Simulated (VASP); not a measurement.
Calculation: PBEsol GGA, VASP's PBE PAW potentials (set 64) (plane waves; VASP 6.6.1).

The input files of a VASP run:

File POSCAR:
```
Be2C
1
   -0.0000000000     2.1577635631     2.1577635631
    2.1577635631    -0.0000000000     2.1577635631
    2.1577635631     2.1577635631    -0.0000000000
Be C
2 1
Direct
  0.2500000000   0.2500000000   0.2500000000
  0.7500000000   0.7500000000   0.7500000000
  0.0000000000   0.0000000000   0.0000000000
```

### INCAR
```
SYSTEM  =  Be2C
PREC  =  Accurate; ENCUT  =  650; LREAL  =  .FALSE.
LASPH  =  .TRUE.
EDIFF  =  1E-7; NELM  =  100; ALGO  =  Normal
ISMEAR  =  0; SIGMA  =  0.05
GGA  =  PS
IBRION  =  6; NSW  =  1; ISIF  =  3
POTIM  =  0.015; NFREE  =  2
LWAVE  =  .FALSE.; LCHARG  =  .FALSE.
```

KPOINTS:
```
Automatic mesh
0
Gamma
10 10 10
0 0 0
```

POTCAR, in this order: Be C (PBE.64 set). Program: vasp_std.

Output

### OUTCAR
```


 TOTAL ELASTIC MODULI (kBar)
 Direction    XX          YY          ZZ          XY          YZ          ZX
 --------------------------------------------------------------------------------
 XX        5777.8895    184.9924    184.9924      0.0000     -0.0000      0.0000
 YY         184.9924   5777.8895    184.9924      0.0000      0.0000      0.0000
 ZZ         184.9924    184.9924   5777.8895     -0.0000     -0.0000     -0.0000
 XY           0.0000      0.0000     -0.0000   2112.1573      0.0000     -0.0000
 YZ          -0.0000      0.0000     -0.0000      0.0000   2112.1573      0.0000
 ZX           0.0000      0.0000     -0.0000     -0.0000      0.0000   2112.1573
 --------------------------------------------------------------------------------
```
(Selected blocks of OUTCAR.)

The compound is Be2C in the antifluorite structure. It was relaxed first.
